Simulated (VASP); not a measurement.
VASP runs on Al₂MgGe₂ (space group P-3m1) share one base input (PBE GGA, plane waves, VASP's PBE PAW potentials (set 64)) and change the settings named in each case.

File KPOINTS:
```
kpoints
0
G
 8 8 4
0 0 0
```

**POSCAR**
```
Mg(AlGe)2
4.093560
  1.0000000000   0.0000000000   0.0000000000
 -0.5000000000   0.8660254155   0.0000000000
  0.0000000000   0.0000000000   1.6499379513
Mg Al Ge
1 2 2
Cart
  0.0000000000   0.0000000000   0.0000000000
  0.5000005000   0.2886748498   0.6065006915
 -0.0000005000   0.5773505657   1.0434372598
  0.5000005000   0.2886748498   1.2489205323
 -0.0000005000   0.5773505657   0.4010174191
```

INCAR:
```
EDIFF = 1E-6   ! SCF stop (eV)
NELM = 100
LREAL = .False.   ! projection in real space or not
ISIF = 2   ! forces and stress, cell fixed
SIGMA = 0.1
LMAXMIX = 4   ! l cut-off of mixed one-centre charges
ALGO = Normal   ! blocked Davidson
LWAVE = .False.
ISMEAR = 1
GGA = PE   ! PBE
PREC = Accurate
LCHARG = .False.
SYSTEM = Mg(AlGe)2
ENCUT = 400   ! plane-wave cut-off (eV)
LASPH = .True.   ! aspherical one-centre terms
```

POTCAR, in this order: Mg Al Ge_d (PBE.64 set). Program: vasp_std.

```json
[
 {"change": "base run", "pressure (GPa)": "1.81", "largest force (eV/Å)": "0.296", "electronic steps": "13"},
 {"change": "EDIFF = 1E-2", "pressure (GPa)": "5.96", "largest force (eV/Å)": "0.303", "electronic steps": "8"},
 {"change": "EDIFF = 1E-3", "pressure (GPa)": "1.69", "largest force (eV/Å)": "0.315", "electronic steps": "9"},
 {"change": "EDIFF = 1E-4", "pressure (GPa)": "1.95", "largest force (eV/Å)": "0.301", "electronic steps": "11"},
 {"change": "EDIFF = 1E-5", "pressure (GPa)": "1.83", "largest force (eV/Å)": "0.296", "electronic steps": "12"},
 {"change": "EDIFF = 1E-8", "pressure (GPa)": "1.82", "largest force (eV/Å)": "0.296", "electronic steps": "15"}
]
```

At loose EDIFF the SCF cycle stops early, and the scatter in pressure and force is what is left of its convergence, not a property of the crystal.

Left out are runs that ran out of time, are held back, or changed the cell or the kind of run, fixed moments of cells without a moment, rows past the twelfth, gaps on odd meshes, pressures of charged cells and columns that move by less than the noise.

The structure comes from a computed database's Al2MgGe2 entry (P-3m1); how it stands against other phases isn't given here. The cell was not relaxed at this level, forces remain on its atoms.
